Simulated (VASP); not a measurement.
```yaml
crystal:
  lattice:
    - [1.66094, -2.87683, 0.00000]
    - [1.66094, 2.87683, 0.00000]
    - [0.00000, 0.00000, 5.18609]
  atoms:
    - { symbol: Sc, position: [0.33333, 0.66667, 0.25000] }
    - { symbol: Sc, position: [0.66667, 0.33333, 0.75000] }
```

Method: MS2 meta-GGA, VASP's PBE PAW potentials (set 64) (plane waves; VASP). Run with 520 eV cut-off, 14×14×8 Γ-centred mesh, tetrahedra with Blöchl corrections, potentials Sc_sv.

Tabulate the total density of states (states/eV per cell) against energy, up to the Fermi level (eV; zero at the valence-band maximum or, without a gap, the Fermi level).

```
E (eV) | DOS (states/eV)
    -9.97 |  0.00
    -9.78 |  0.00
    -9.68 |  0.00
    -9.48 |  0.00
    -9.29 |  0.00
    -9.10 |  0.00
    -9.00 |  0.00
    -8.80 |  0.00
    -8.61 |  0.00
    -8.42 |  0.00
    -8.32 |  0.00
    -8.12 |  0.00
    -7.93 |  0.00
    -7.74 |  0.00
    -7.64 |  0.00
    -7.45 |  0.00
    -7.25 |  0.00
    -7.06 |  0.00
    -6.96 |  0.00
    -6.76 |  0.00
    -6.57 |  0.00
    -6.38 |  0.00
    -6.28 |  0.00
    -6.09 |  0.00
    -5.89 |  0.00
    -5.70 |  0.00
    -5.60 |  0.00
    -5.41 |  0.00
    -5.21 |  0.09
    -5.02 | # 0.15
    -4.92 | # 0.17
    -4.73 | # 0.21
    -4.53 | # 0.25
    -4.34 | ## 0.29
    -4.24 | ## 0.30
    -4.05 | ## 0.34
    -3.85 | ## 0.38
    -3.66 | ## 0.42
    -3.56 | ## 0.44
    -3.37 | ### 0.48
    -3.17 | ### 0.53
    -2.98 | ### 0.58
    -2.88 | ### 0.61
    -2.69 | #### 0.67
    -2.49 | #### 0.74
    -2.30 | ##### 0.83
    -2.20 | ##### 0.89
    -2.01 | ###### 1.04
    -1.81 | ####### 1.29
    -1.62 | ######### 1.59
    -1.52 | ######### 1.59
    -1.33 | ######### 1.69
    -1.13 | ########## 1.82
    -0.94 | ########### 1.99
    -0.84 | ########### 1.97
    -0.65 | ########### 2.12
    -0.45 | ################# 3.17
    -0.26 | #################### 3.78
    -0.16 | #################### 3.73
     0.03 | ######################### 4.65
```
Within 2 eV below the Fermi level the largest weight inside VASP's projection spheres is Sc d.

The compound is Sc in the hcp structure. It was relaxed first.
